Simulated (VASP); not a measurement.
# TiW3 (Pm-3m) in VASP: notebook

The runs below take TiW3 through single point, relaxation of volume and atoms at fixed shape, with PBEsol.

Program: VASP 6.6.1. These are calculated values, not measurements. Logs are shortened: lines on timing, memory, paths and dates and some standing lists are left out, and cuts for length are marked.

## 1. The cell of the first run

The structure is cubic, space group Pm-3m (No. 221). Conventional cell: a = 4.001 Å, b = 4.001 Å, c = 4.001 Å, α = 90.00°, β = 90.00°, γ = 90.00°. Within 3.7 Å of W (site symmetry 4/mmm) lie 8 W at 2.83 Å and 4 Ti at 2.83 Å. Ti (site symmetry m-3m) has 12 W at 2.83 Å within 3.7 Å.

## 2. Single point, PBEsol

Input file INCAR:

```
PREC = Accurate
ENCUT = 500
EDIFF = 1E-6
ISMEAR = -1
SIGMA = 0.05
LREAL = F
LASPH = T
NELM = 120
ALGO = Normal
ISIF = 2
LWAVE = F
LCHARG = T
GGA = PS
LELF = T
LVHAR = T
NBANDS = 35
GGA_COMPAT = F
```

Input file KPOINTS:

```
regular mesh
0
Gamma
  6 6 6
```

Input file POSCAR:

```
TiW3
1.0
    4.0008549885      0.0000000000      0.0000000000
    0.0000000000      4.0008549885      0.0000000000
    0.0000000000      0.0000000000      4.0008549885
W Ti
3 1
Direct
    0.0000000000      0.0000000000      0.0000000000
    0.0000000000      0.5000000000      0.5000000000
    0.5000000000      0.0000000000      0.5000000000
    0.5000000000      0.5000000000      0.0000000000
```

Potentials or basis: VASP PAW PBE potentials, release 64 (W_sv, Ti_sv).

Command:

```sh
$ cat potpaw_PBE.64/W_sv/POTCAR potpaw_PBE.64/Ti_sv/POTCAR > POTCAR
$ mpirun -np 1 vasp_std > vasp.out
```

OUTCAR:

```text
PREC = Accurate
   ENCUT = 500
   EDIFF = 1E-6
   ISMEAR = -1
   LREAL = F
   LASPH = T
   NELM = 120
   ISIF = 2
   GGA = PS

 ion  position               nearest neighbor table
   1  0.000  0.000  0.000-   2 2.83   3 2.83   4 2.83   2 2.83   3 2.83   2 2.83   4 2.83   2 2.83
                             3 2.83   4 2.83   3 2.83   4 2.83
   2  0.000  0.500  0.500-   1 2.83   3 2.83   4 2.83   1 2.83   4 2.83   1 2.83   3 2.83   1 2.83
                             3 2.83   4 2.83   4 2.83   3 2.83
   3  0.500  0.000  0.500-   1 2.83   2 2.83   4 2.83   1 2.83   4 2.83   2 2.83   4 2.83   4 2.83
                             1 2.83   2 2.83   1 2.83   2 2.83
   4  0.500  0.500  0.000-   1 2.83   2 2.83   3 2.83   2 2.83   3 2.83   1 2.83   3 2.83   3 2.83
                             1 2.83   2 2.83   2 2.83   1 2.83

  LATTYP: Found a simple cubic cell.
 ALAT       =     4.0008549885

  Lattice vectors:

 A1 = (   4.0008549885,   0.0000000000,   0.0000000000)
 A2 = (   0.0000000000,   4.0008549885,   0.0000000000)
 A3 = (   0.0000000000,   0.0000000000,   4.0008549885)

Analysis of symmetry for initial positions (statically):
=====================================================================
 Subroutine PRICEL returns:
 Original cell was already a primitive cell.

 Routine SETGRP: Setting up the symmetry group for a
 simple cubic supercell.

 Subroutine GETGRP returns: Found 48 space group operations
 (whereof 16 operations were pure point group operations)
 out of a pool of 48 trial point group operations.

The static configuration has the point symmetry D_4h.
 The point group associated with its full space group is O_h .

Analysis of symmetry for dynamics (positions and initial velocities):
=====================================================================
 Subroutine PRICEL returns:
 Original cell was already a primitive cell.

 Routine SETGRP: Setting up the symmetry group for a
 simple cubic supercell.

 Subroutine GETGRP returns: Found 48 space group operations
 (whereof 16 operations were pure point group operations)
 out of a pool of 48 trial point group operations.

The dynamic configuration has the point symmetry D_4h.
 The point group associated with its full space group is O_h .

 Subroutine INISYM returns: Found 48 space group operations
 (whereof 16 operations are pure point group operations),
 and found     1 'primitive' translations

----------------------------------------------------------------------------------------

                                     Primitive cell

  volume of cell :      64.0410

  direct lattice vectors                    reciprocal lattice vectors
     4.000854989  0.000000000  0.000000000     0.249946575  0.000000000  0.000000000
     0.000000000  4.000854989  0.000000000     0.000000000  0.249946575  0.000000000
     0.000000000  0.000000000  4.000854989     0.000000000  0.000000000  0.249946575

  length of vectors
     4.000854989  4.000854989  4.000854989     0.249946575  0.249946575  0.249946575

  position of ions in fractional coordinates (direct lattice)
     0.000000000  0.000000000  0.000000000
     0.000000000  0.500000000  0.500000000
     0.500000000  0.000000000  0.500000000
     0.500000000  0.500000000  0.000000000

  ion indices of the primitive-cell ions
   primitive index   ion index
                 1           1
                 2           2
                 3           3
                 4           4

----------------------------------------------------------------------------------------

 KPOINTS: regular mesh

Automatic generation of k-mesh.
 Grid dimensions read from file:
 generate k-points for:    6    6    6

 Generating k-lattice:

  Cartesian coordinates                     Fractional coordinates (reciprocal lattice)
     0.041657762  0.000000000  0.000000000     0.166666667  0.000000000  0.000000000
     0.000000000  0.041657762  0.000000000     0.000000000  0.166666667  0.000000000
     0.000000000  0.000000000  0.041657762     0.000000000  0.000000000  0.166666667

  Length of vectors
     0.041657762  0.041657762  0.041657762

  Shift w.r.t. Gamma in fractional coordinates (k-lattice)
     0.000000000  0.000000000  0.000000000

 Subroutine IBZKPT returns following result:
 ===========================================

 Found     20 irreducible k-points:

 Following reciprocal coordinates:
            Coordinates               Weight
  0.000000  0.000000  0.000000      1.000000
  0.166667  0.000000  0.000000      6.000000
  0.333333  0.000000  0.000000      6.000000
  0.500000  0.000000  0.000000      3.000000
  0.166667  0.166667  0.000000     12.000000
  0.333333  0.166667  0.000000     24.000000
[... 12 lines left out ...]
  0.500000  0.500000  0.333333      6.000000
  0.500000  0.500000  0.500000      1.000000
   k-points           NKPTS =     20   k-points in BZ     NKDIM =     20   number of bands    NBANDS=     35
   number of dos      NEDOS =    301   number of ions     NIONS =      4
   total plane-waves  NPLWV =  27000
   dimension x,y,z NGX =    30 NGY =   30 NGZ =   30
   dimension x,y,z NGXF=    60 NGYF=   60 NGZF=   60
   ions per type =               3   1
   NGX,Y,Z   is equivalent  to a cutoff of  12.47, 12.47, 12.47 a.u.
   NGXF,Y,Z  is equivalent  to a cutoff of  24.93, 24.93, 24.93 a.u.
 SYSTEM =  unknown system
   PREC   = accura    normal or accurate (medium, high low for compatibility)
   ISTART =      0    job   : 0-new  1-cont  2-samecut
   ICHARG =      2    charge: 1-file 2-atom 10-const
   ISPIN  =      1    spin polarized calculation?
   LNONCOLLINEAR =      F non collinear calculations
   LSORBIT =      F    spin-orbit coupling
   LASPH  =      T    aspherical Exc in radial PAW
   ENCUT  =  500.0 eV  36.75 Ry    6.06 a.u.   7.29  7.29  7.29*2*pi/ulx,y,z
   NELM   =    120;   NELMIN=  2; NELMDL= -5     # of ELM steps
   EDIFF  = 0.1E-05   stopping-criterion for ELM
   LREAL  =      F    real-space projection
   EDIFFG = 0.1E-04   stopping-criterion for IOM
   NSW    =      0    number of steps for IOM
   IBRION =     -1    ionic relax: 0-MD 1-quasi-New 2-CG
   NFREE  =      0    steps in history (QN), initial steepest desc. (CG)
   ISIF   =      2    stress and relaxation
   ISYM   =      2    0-nonsym 1-usesym 2-fastsym
   POTIM  = 0.5000    time-step for ionic-motion
   TEBEG  =    0.0;   TEEND  =   0.0 temperature during run
   PSTRESS=    0.0 pullay stress
   NELECT =      54.0000    total number of electrons
   NUPDOWN=      -1.0000    fix difference up-down
   EMIN   =  10.00;   EMAX   =-10.00  energy-range for DOS
   EFERMI =   0.00;   METHOD = LEGACY
   ISMEAR =    -1;   SIGMA  =   0.05  broadening in eV -4-tet -1-fermi 0-gaus
   EFERMI_NEDOS =   21; number of points for ismear=-14 and -15
   IALGO  =     38    algorithm
   IMIX   =      4    mixing-type and parameters
     AMIX     =   0.40;   BMIX     =  1.00
     AMIX_MAG =   1.60;   BMIX_MAG =  1.00
  volume/ion in A,a.u.               =      16.01       108.04
  Fermi-wavevector in a.u.,A,eV,Ry     =   1.546631  2.922708 32.546038  2.392066
  Thomas-Fermi vector in A             =   2.651839
   LORBIT       =      0    0 simple, 1 ext, 2 COOP (PROOUT), +10 PAW based schemes
   GGA     = PS    functional components
   LHFCALC =     F    Hartree Fock is set to
   AEXX    =    0.0000 exact exchange contribution
   IVDW    =     0    specifies the selected vdW correction
   LEPSILON=     F    determine dielectric tensor
   LRPA    =     F    only Hartree local field effects (RPA)
 non-spin polarized calculation
  energy-cutoff  :      500.00
  volume of cell :       64.04
 maximum number of plane-waves:      1647
 NGX is ok and might be reduce to    30
   NGX = 15   NGY = 15   NGZ = 15

 number of electron      53.9999984 magnetization

 Free energy of the ion-electron system (eV)
  ---------------------------------------------------
  ext. energy  EPLUGINS =         0.00000000
  ---------------------------------------------------
  free energy    TOTEN  =       -48.17499504 eV

  energy without entropy =      -48.13027187  energy(sigma->0) =      -48.15263346

 E-fermi :  10.2639     XC(G=0): -13.2995

 val. band max:       10.2420991845   @ k =   0.5000   0.3333   0.3333
 cond. band min:      10.2915582827   @ k =   0.3333   0.3333   0.3333
 fundamental gap:      0.0494590982
 Fermi energy:        10.2639042458

 k-point     1 :       0.0000    0.0000    0.0000
  band No.  band energies     occupation
      1     -63.3874      2.00000
      2     -63.2686      2.00000
      3     -63.2686      2.00000
      4     -45.9321      2.00000
      5     -27.9906      2.00000
      6     -27.9906      2.00000
[... 27 lines left out ...]
     34      15.1218      0.00000
     35      15.1243      0.00000

 k-point     2 :       0.1667    0.0000    0.0000
  band No.  band energies     occupation
      1     -63.3803      2.00000
      2     -63.2756      2.00000
      3     -63.2686      2.00000
      4     -45.9322      2.00000
      5     -27.9585      2.00000
      6     -27.9585      2.00000
[... 27 lines left out ...]
     34      14.7926      0.00000
     35      14.8160      0.00000

 k-point     3 :       0.3333    0.0000    0.0000
  band No.  band energies     occupation
      1     -63.3622      2.00000
      2     -63.2937      2.00000
      3     -63.2684      2.00000
      4     -45.9325      2.00000
      5     -27.8801      2.00000
      6     -27.8801      2.00000
[... 27 lines left out ...]
     34      13.3904      0.00000
     35      13.3904      0.00000

 k-point     4 :       0.5000    0.0000    0.0000
  band No.  band energies     occupation
      1     -63.3478      2.00000
      2     -63.3082      2.00000
      3     -63.2683      2.00000
      4     -45.9326      2.00000
      5     -27.8273      2.00000
      6     -27.8273      2.00000
[... 27 lines left out ...]
     34      12.1789      0.00000
     35      13.6730      0.00000

 k-point     5 :       0.1667    0.1667    0.0000
  band No.  band energies     occupation
      1     -63.3737      2.00000
      2     -63.2785      2.00000
      3     -63.2723      2.00000
      4     -45.9323      2.00000
      5     -27.9722      2.00000
      6     -27.9258      2.00000
[... 486 lines left out ...]
 k-point    18 :       0.5000    0.3333    0.3333
  band No.  band energies     occupation
      1     -63.3177      2.00000
      2     -63.3078      2.00000
      3     -63.2978      2.00000
      4     -45.9316      2.00000
      5     -28.1548      2.00000
      6     -27.8734      2.00000
[... 27 lines left out ...]
     34      14.3972      0.00000
     35      14.5495      0.00000

 k-point    19 :       0.5000    0.5000    0.3333
  band No.  band energies     occupation
      1     -63.3077      2.00000
      2     -63.3077      2.00000
      3     -63.3077      2.00000
      4     -45.9314      2.00000
      5     -28.2035      2.00000
      6     -27.9190      2.00000
[... 27 lines left out ...]
     34      14.3750      0.00000
     35      14.4494      0.00000

 k-point    20 :       0.5000    0.5000    0.5000
  band No.  band energies     occupation
      1     -63.3077      2.00000
      2     -63.3077      2.00000
      3     -63.3077      2.00000
      4     -45.9311      2.00000
      5     -28.2644      2.00000
      6     -27.9255      2.00000
[... 27 lines left out ...]
     34      14.6851      0.00000
     35      14.6868      0.00000

------------------------ aborting loop because EDIFF is reached ----------------------------------------

  FORCE on cell =-STRESS in cart. coord.  units (eV):
  Direction    XX          YY          ZZ          XY          YZ          ZX
  --------------------------------------------------------------------------------------
  -------------------------------------------------------------------------------------
  Total        0.0892378      0.0892378      0.0892378     -0.0000000      0.0000000      0.0000000
  in kB        2.2325493      2.2325493      2.2325493     -0.0000000      0.0000000      0.0000000
  external PRESSURE =       2.2325493 kB  Pullay stress =       0.0000000 kB

 VOLUME and BASIS-vectors are now :
 -----------------------------------------------------------------------------
  energy-cutoff  :      500.00
  volume of cell :       64.04
      direct lattice vectors                 reciprocal lattice vectors
     4.000854989  0.000000000  0.000000000     0.249946575  0.000000000  0.000000000
     0.000000000  4.000854989  0.000000000     0.000000000  0.249946575  0.000000000
     0.000000000  0.000000000  4.000854989     0.000000000  0.000000000  0.249946575

 POSITION                                       TOTAL-FORCE (eV/Angst)
 -----------------------------------------------------------------------------------
      0.00000      0.00000      0.00000         0.000000      0.000000      0.000000
      0.00000      2.00043      2.00043         0.000000      0.000000      0.000000
      2.00043      0.00000      2.00043         0.000000      0.000000      0.000000
      2.00043      2.00043      0.00000         0.000000      0.000000      0.000000
 -----------------------------------------------------------------------------------
    total drift:                                0.000000      0.000000     -0.000000

  FREE ENERGIE OF THE ION-ELECTRON SYSTEM (eV)
  ---------------------------------------------------
  free  energy   TOTEN  =       -48.1749950436 eV

  energy  without entropy=      -48.1302718697  energy(sigma->0) =      -48.15263346
```

It took 26 s on 1 thread of Intel Xeon 6975P-C (Granite Rapids), shared host; peak memory 0.18 GiB.

Results:

```yaml
Free_energy: -48.1750 eV
Pressure: 0.2 GPa
Band_gap_on_the_k_mesh: zero (bands 27 and 28 overlap by 3.35 eV)
```

Levels at points of the mesh, in eV from the Fermi level:
```
           k point  band 23  band 24  band 25  band 26  band 27  band 28  band 29  band 30  band 31  band 32
(0.00, 0.00, 0.00)    -4.12    -0.14    -0.14    -0.14     2.62     2.62     3.17     3.17     3.17     4.52
(0.50, 0.00, 0.00)    -2.07    -1.92    -1.41    -1.41    -0.08     0.23     1.40     1.64     1.64     1.88
(0.50, 0.50, 0.00)    -1.89    -1.89    -1.42    -1.42    -1.42    -0.66     0.85     0.85     0.87     1.69
(0.50, 0.50, 0.50)    -0.84    -0.38    -0.38    -0.38     0.15     0.15     0.69     0.73     0.73     0.73
```

Caveat: the PAW data sets were made with another functional, which shifts forces and pressure a little; spin-orbit coupling is left out, which moves the levels of the heavy elements.

## 3. Relaxation of volume and atoms at fixed shape, PBEsol

This run uses another cell than the first one, of 16.30 Å³/atom.

Input file INCAR:

```
ALGO = Normal
EDIFF = 1E-7
EDIFFG = -0.02
ENCUT = 500
GGA = PS
GGA_COMPAT = F
IBRION = 2
ISIF = 8
ISMEAR = -1
LASPH = T
LCHARG = F
LREAL = F
LWAVE = F
NELM = 120
NELMIN = 4
NSW = 80
PREC = Accurate
SIGMA = 0.05
```

Input file KPOINTS:

```
k-points
0
Gamma
  6 6 6
```

Input file POSCAR:

```
TiW3
1.0
    4.0250000000      0.0000000000      0.0000000000
    0.0000000000      4.0250000000      0.0000000000
    0.0000000000      0.0000000000      4.0250000000
W Ti
3 1
Direct
    0.0000000000      0.0000000000      0.0000000000
    0.0000000000      0.5000000000      0.5000000000
    0.5000000000      0.0000000000      0.5000000000
    0.5000000000      0.5000000000      0.0000000000
```

Potentials or basis: VASP PAW PBE potentials, release 64 (W_sv, Ti_sv).

Command:

```sh
$ cat potpaw_PBE.64/W_sv/POTCAR potpaw_PBE.64/Ti_sv/POTCAR > POTCAR
$ mpirun -np 1 vasp_std > vasp.out
```

OUTCAR:

```text
EDIFF = 1E-7
   EDIFFG = -0.02
   ENCUT = 500
   GGA = PS
   IBRION = 2
   ISIF = 8
   ISMEAR = -1
   LASPH = T
   LREAL = F
   NELM = 120
   NELMIN = 4
   NSW = 80
   PREC = Accurate

 ion  position               nearest neighbor table
   1  0.000  0.000  0.000-   2 2.85   3 2.85   4 2.85   2 2.85   3 2.85   2 2.85   4 2.85   2 2.85
                             3 2.85   4 2.85   3 2.85   4 2.85
   2  0.000  0.500  0.500-   1 2.85   3 2.85   4 2.85   1 2.85   4 2.85   1 2.85   3 2.85   1 2.85
                             3 2.85   4 2.85   4 2.85   3 2.85
   3  0.500  0.000  0.500-   1 2.85   2 2.85   4 2.85   1 2.85   4 2.85   2 2.85   4 2.85   4 2.85
                             1 2.85   2 2.85   1 2.85   2 2.85
   4  0.500  0.500  0.000-   1 2.85   2 2.85   3 2.85   2 2.85   3 2.85   1 2.85   3 2.85   3 2.85
                             1 2.85   2 2.85   2 2.85   1 2.85

  LATTYP: Found a simple cubic cell.
 ALAT       =     4.0250000000

[... 190 lines left out ...]
  Total       -1.7091412     -1.7091412     -1.7091412     -0.0000000      0.0000000      0.0000000
  in kB      -41.9943497    -41.9943497    -41.9943497     -0.0000000      0.0000000      0.0000000
  external PRESSURE =     -41.9943497 kB  Pullay stress =       0.0000000 kB
[... 63 lines left out ...]
--------------------------------------- Ionic step        3  -------------------------------------------

 number of electron      53.9999983 magnetization

 Free energy of the ion-electron system (eV)
  ---------------------------------------------------
  ext. energy  EPLUGINS =         0.00000000
  ---------------------------------------------------
  free energy    TOTEN  =       -48.17574625 eV

  energy without entropy =      -48.13110141  energy(sigma->0) =      -48.15342383

 E-fermi :  10.2463     XC(G=0): -13.2922

 val. band max:       10.2240574985   @ k =   0.5000   0.3333   0.3333
 cond. band min:      10.2744938022   @ k =   0.3333   0.3333   0.3333
 fundamental gap:      0.0504363037
 Fermi energy:        10.2462625407

 k-point     1 :       0.0000    0.0000    0.0000
  band No.  band energies     occupation
      1     -63.4080      2.00000
      2     -63.2899      2.00000
      3     -63.2899      2.00000
      4     -45.9535      2.00000
      5     -28.0085      2.00000
      6     -28.0085      2.00000
[... 720 lines left out ...]
  FREE ENERGIE OF THE ION-ELECTRON SYSTEM (eV)
  ---------------------------------------------------
  free  energy   TOTEN  =       -48.1757462512 eV

  energy  without entropy=      -48.1311014081  energy(sigma->0) =      -48.15342383

 reached required accuracy - stopping structural energy minimisation
```

Run time: 58 s. Hardware: 1 thread of Intel Xeon 6975P-C (Granite Rapids), shared host; peak memory 0.19 GiB.

What came out:

| Property | Result |
| --- | --- |
| Free energy | -48.1757 eV |
| Relaxed volume | 16.03 Å³/atom |
| Relaxed cell | a = 4.003 Å, b = 4.003 Å, c = 4.003 Å, α = 90.00°, β = 90.00°, γ = 90.00° |
| Space group after relaxing (to 0.1 Å) | Pm-3m (No. 221) |
| Energy gained by relaxing | 3.7 meV/atom |
| Ionic steps | 3 |
| Pressure after relaxing | -0.1 GPa |
| Band gap on the k mesh | zero (bands 27 and 28 overlap by 3.34 eV) |

The path:
```tsv
step	energy change (eV)	largest force (eV/Å)	pressure (GPa)	volume (Å³)
1	0.0000	0.0000	-4.20	65.21
2	0.0941	0.0000	12.70	61.26
3	-0.0147	0.0000	-0.08	64.13
```

Final structure:
```yaml
crystal:
  lattice:
    - [4.00263, 0.00000, 0.00000]
    - [0.00000, 4.00263, 0.00000]
    - [0.00000, 0.00000, 4.00263]
  atoms:
    - { symbol: W, position: [0.00000, 0.00000, 0.00000] }
    - { symbol: W, position: [0.00000, 0.50000, 0.50000] }
    - { symbol: W, position: [0.50000, 0.00000, 0.50000] }
    - { symbol: Ti, position: [0.50000, 0.50000, 0.00000] }
```

Caveat: the PAW data sets were made with another functional, which shifts forces and pressure a little; spin-orbit coupling is left out, which moves the levels of the heavy elements.
